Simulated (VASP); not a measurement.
OSZICAR of a VASP run on Si (space group Fd-3m):

### OSZICAR
```
...
DAV:   7    -0.108424833255E+02   -0.64022E-06   -0.87826E-08  1072   0.240E-03    0.702E-04
DAV:   8    -0.108424833849E+02   -0.59378E-07   -0.33277E-09   680   0.421E-04
   4 F= -.11465435E+02 E0= -.11465435E+02  d E =-.131206E-14
       N       E                     dE             d eps       ncg     rms          rms(c)
DAV:   1    -0.108274092366E+02    0.15074E-01   -0.40053E-01  1184   0.343E+00    0.426E-01
DAV:   2    -0.108249201591E+02    0.24891E-02   -0.80037E-03  1232   0.669E-01    0.282E-01
DAV:   3    -0.108233828802E+02    0.15373E-02   -0.38204E-03  1128   0.325E-01    0.929E-02
DAV:   4    -0.108233869273E+02   -0.40471E-05   -0.45294E-05  1376   0.599E-02    0.712E-02
DAV:   5    -0.108233944179E+02   -0.74906E-05   -0.11335E-05  1136   0.263E-02    0.124E-02
DAV:   6    -0.108233933774E+02    0.10405E-05   -0.19555E-07  1320   0.387E-03    0.218E-03
DAV:   7    -0.108233931525E+02    0.22492E-06   -0.68655E-08  1080   0.220E-03    0.304E-04
DAV:   8    -0.108233931414E+02    0.11107E-07   -0.19966E-09   616   0.347E-04
   5 F= -.11465201E+02 E0= -.11465201E+02  d E =-.447066E-11
       N       E                     dE             d eps       ncg     rms          rms(c)
DAV:   1    -0.108468536954E+02   -0.23461E-01   -0.30369E-01  1184   0.298E+00    0.404E-01
DAV:   2    -0.108440727586E+02    0.27809E-02   -0.61653E-03  1272   0.573E-01    0.269E-01
DAV:   3    -0.108424791439E+02    0.15936E-02   -0.37870E-03  1088   0.317E-01    0.877E-02
DAV:   4    -0.108424795962E+02   -0.45229E-06   -0.43701E-05  1336   0.586E-02    0.691E-02
DAV:   5    -0.108424841907E+02   -0.45945E-05   -0.96788E-06  1128   0.229E-02    0.126E-02
DAV:   6    -0.108424833039E+02    0.88678E-06   -0.14501E-07  1328   0.350E-03    0.311E-03
DAV:   7    -0.108424834005E+02   -0.96584E-07   -0.91292E-08  1048   0.245E-03
   6 F= -.11465435E+02 E0= -.11465435E+02  d E =-.131244E-14
       N       E                     dE             d eps       ncg     rms          rms(c)
DAV:   1    -0.108276092099E+02    0.14874E-01   -0.29346E-01  1144   0.322E+00    0.443E-01
DAV:   2    -0.108249148105E+02    0.26944E-02   -0.60569E-03  1184   0.565E-01    0.274E-01
DAV:   3    -0.108233823085E+02    0.15325E-02   -0.37481E-03  1168   0.322E-01    0.917E-02
DAV:   4    -0.108233866433E+02   -0.43348E-05   -0.43543E-05  1272   0.583E-02    0.721E-02
DAV:   5    -0.108233943483E+02   -0.77050E-05   -0.12192E-05  1176   0.273E-02    0.138E-02
DAV:   6    -0.108233933499E+02    0.99844E-06   -0.21694E-07  1200   0.393E-03    0.285E-03
DAV:   7    -0.108233931738E+02    0.17609E-06   -0.75285E-08  1056   0.228E-03    0.269E-04
DAV:   8    -0.108233931440E+02    0.29738E-07   -0.18319E-09   584   0.349E-04
   7 F= -.11465201E+02 E0= -.11465201E+02  d E =-.447016E-11
       N       E                     dE             d eps       ncg     rms          rms(c)
DAV:   1    -0.108386554404E+02   -0.15262E-01   -0.22991E-01  2816   0.283E+00    0.324E-01
DAV:   2    -0.108359354064E+02    0.27200E-02   -0.96198E-03  3344   0.764E-01    0.191E-01
DAV:   3    -0.108345284998E+02    0.14069E-02   -0.50929E-03  3184   0.435E-01    0.355E-02
DAV:   4    -0.108345462607E+02   -0.17761E-04   -0.34416E-04  2544   0.148E-01    0.304E-02
DAV:   5    -0.108345394746E+02    0.67861E-05   -0.18838E-05  3832   0.298E-02    0.959E-03
DAV:   6    -0.108345393479E+02    0.12667E-06   -0.15567E-06  2960   0.846E-03    0.415E-03
DAV:   7    -0.108345393948E+02   -0.46942E-07   -0.24566E-07  3088   0.382E-03
   8 F= -.11466706E+02 E0= -.11466706E+02  d E =-.390274E-13
       N       E                     dE             d eps       ncg     rms          rms(c)
DAV:   1    -0.108476337010E+02   -0.13094E-01   -0.34257E-01  3040   0.321E+00    0.490E-01
DAV:   2    -0.108382880464E+02    0.93457E-02   -0.20514E-02  3120   0.108E+00    0.236E-01
DAV:   3    -0.108344685546E+02    0.38195E-02   -0.16778E-02  3216   0.801E-01    0.541E-02
DAV:   4    -0.108345448433E+02   -0.76289E-04   -0.12518E-03  2560   0.286E-01    0.365E-02
DAV:   5    -0.108345416705E+02    0.31728E-05   -0.48860E-05  3760   0.507E-02    0.114E-02
DAV:   6    -0.108345389985E+02    0.26720E-05   -0.11627E-05  2952   0.221E-02    0.517E-03
DAV:   7    -0.108345394667E+02   -0.46816E-06   -0.17729E-06  3280   0.969E-03    0.125E-03
DAV:   8    -0.108345394474E+02    0.19221E-07   -0.71587E-08  1752   0.199E-03
   9 F= -.11466706E+02 E0= -.11466706E+02  d E =-.390592E-13
       N       E                     dE             d eps       ncg     rms          rms(c)
DAV:   1    -0.108408827001E+02   -0.63432E-02   -0.28951E-01  3120   0.289E+00    0.300E-01
DAV:   2    -0.108371891660E+02    0.36935E-02   -0.11602E-02  3104   0.830E-01    0.160E-01
DAV:   3    -0.108346222806E+02    0.25669E-02   -0.79437E-03  3488   0.550E-01    0.402E-02
DAV:   4    -0.108345811575E+02    0.41123E-04   -0.58590E-04  2696   0.185E-01    0.255E-02
DAV:   5    -0.108345291060E+02    0.52052E-04   -0.20038E-04  3552   0.889E-02    0.409E-03
DAV:   6    -0.108345338519E+02   -0.47459E-05   -0.17324E-05  2720   0.322E-02    0.347E-03
DAV:   7    -0.108345394015E+02   -0.55496E-05   -0.70637E-07  3976   0.603E-03    0.113E-03
DAV:   8    -0.108345393098E+02    0.91760E-07   -0.56227E-08  1640   0.179E-03
  10 F= -.11466706E+02 E0= -.11466706E+02  d E =-.391359E-13
       N       E                     dE             d eps       ncg     rms          rms(c)
DAV:   1    -0.108477747075E+02   -0.13235E-01   -0.32547E-01  3248   0.320E+00    0.492E-01
DAV:   2    -0.108382548659E+02    0.95198E-02   -0.19842E-02  3120   0.106E+00    0.236E-01
DAV:   3    -0.108344645536E+02    0.37903E-02   -0.16569E-02  3256   0.795E-01    0.531E-02
DAV:   4    -0.108345451047E+02   -0.80551E-04   -0.12518E-03  2584   0.282E-01    0.359E-02
DAV:   5    -0.108345409578E+02    0.41469E-05   -0.47006E-05  3880   0.497E-02    0.107E-02
DAV:   6    -0.108345390256E+02    0.19321E-05   -0.85736E-06  2968   0.190E-02    0.524E-03
DAV:   7    -0.108345394703E+02   -0.44468E-06   -0.15699E-06  3232   0.912E-03    0.161E-03
DAV:   8    -0.108345394510E+02    0.19263E-07   -0.72153E-08  1824   0.203E-03
  11 F= -.11466706E+02 E0= -.11466706E+02  d E =-.390590E-13
       N       E                     dE             d eps       ncg     rms          rms(c)
DAV:   1    -0.108411649060E+02   -0.66254E-02   -0.24232E-01  3328   0.277E+00    0.300E-01
DAV:   2    -0.108373785613E+02    0.37863E-02   -0.99311E-03  3064   0.778E-01    0.159E-01
DAV:   3    -0.108347151396E+02    0.26634E-02   -0.73512E-03  3472   0.558E-01    0.396E-02
DAV:   4    -0.108346411666E+02    0.73973E-04   -0.60736E-04  2696   0.186E-01    0.249E-02
DAV:   5    -0.108345419163E+02    0.99250E-04   -0.18057E-04  3552   0.830E-02    0.383E-03
DAV:   6    -0.108345419115E+02    0.47728E-08   -0.14966E-05  2664   0.302E-02    0.288E-03
DAV:   7    -0.108345394498E+02    0.24617E-05   -0.55332E-07  4024   0.541E-03    0.608E-04
DAV:   8    -0.108345394617E+02   -0.11886E-07   -0.22729E-08  1600   0.124E-03
  12 F= -.11466706E+02 E0= -.11466706E+02  d E =-.391790E-13
       N       E                     dE             d eps       ncg     rms          rms(c)
DAV:   1    -0.108478550126E+02   -0.13316E-01   -0.30508E-01  3336   0.311E+00    0.491E-01
DAV:   2    -0.108382458393E+02    0.96092E-02   -0.19273E-02  3152   0.104E+00    0.235E-01
DAV:   3    -0.108344691305E+02    0.37767E-02   -0.16528E-02  3272   0.793E-01    0.516E-02
DAV:   4    -0.108345448685E+02   -0.75738E-04   -0.12101E-03  2536   0.278E-01    0.357E-02
DAV:   5    -0.108345408426E+02    0.40258E-05   -0.48010E-05  3840   0.501E-02    0.106E-02
DAV:   6    -0.108345390436E+02    0.17990E-05   -0.80224E-06  2920   0.185E-02    0.487E-03
DAV:   7    -0.108345394589E+02   -0.41526E-06   -0.13780E-06  3224   0.861E-03    0.119E-03
DAV:   8    -0.108345394477E+02    0.11176E-07   -0.48609E-08  1800   0.169E-03
  13 F= -.11466706E+02 E0= -.11466706E+02  d E =-.391051E-13
       N       E                     dE             d eps       ncg     rms          rms(c)
DAV:   1    -0.108402834794E+02   -0.57440E-02   -0.15022E-01  2040   0.234E+00    0.176E-01
DAV:   2    -0.108383843938E+02    0.18991E-02   -0.55698E-03  2120   0.599E-01    0.114E-01
DAV:   3    -0.108359401458E+02    0.24442E-02   -0.54341E-03  2064   0.465E-01    0.136E-02
DAV:   4    -0.108359821342E+02   -0.41988E-04   -0.49779E-04  1624   0.171E-01    0.894E-03
DAV:   5    -0.108359801502E+02    0.19840E-05   -0.13492E-05  2592   0.281E-02    0.161E-03
DAV:   6    -0.108359803346E+02   -0.18435E-06   -0.75476E-07  1664   0.720E-03    0.842E-04
DAV:   7    -0.108359808770E+02   -0.54241E-06   -0.29470E-08  1280   0.133E-03    0.337E-04
DAV:   8    -0.108359810034E+02   -0.12646E-06   -0.19665E-08   992   0.943E-04    0.513E-05
DAV:   9    -0.108359810553E+02   -0.51922E-07   -0.30199E-09  1096   0.488E-04
  14 F= -.11468158E+02 E0= -.11468158E+02  d E =-.809446E-14
       N       E                     dE             d eps       ncg     rms          rms(c)
DAV:   1    -0.108355680549E+02    0.41295E-03   -0.15380E-01  1552   0.243E+00    0.149E-01
DAV:   2    -0.108360283238E+02   -0.46027E-03   -0.50878E-03  2552   0.610E-01    0.780E-02
DAV:   3    -0.108359829717E+02    0.45352E-04   -0.16001E-04  1728   0.844E-02    0.128E-02
DAV:   4    -0.108359821406E+02    0.83105E-06   -0.20159E-05  2328   0.338E-02    0.384E-03
DAV:   5    -0.108359810427E+02    0.10979E-05   -0.40407E-06  1912   0.126E-02    0.827E-04
DAV:   6    -0.108359810651E+02   -0.22376E-07   -0.48946E-07  2024   0.497E-03
  15 F= -.11468158E+02 E0= -.11468158E+02  d E =-.815161E-14
```

Which electronic solver shows in the log?

It is blocked Davidson (ALGO = Normal, or the opening steps of other solvers). The INCAR had ALGO = Normal.

Can the final energy be trusted as converged?

Yes, electronically, but it isn't the energy of the equilibrium crystal. This is a finite-difference run for elastic constants (IBRION = 6), in which each step after the first has a displaced atom or a strained cell. The undistorted crystal has -11.469694 eV. The settings were EDIFF = 1E-7, NELM = 100 (PBE GGA with D3 dispersion (Becke-Johnson damping), plane waves, VASP's PBE PAW potentials (set 64)).

The structure comes from a measured Si entry (Fd-3m) of the Crystallography Open Database, whose conditions weren't checked. It was relaxed first.
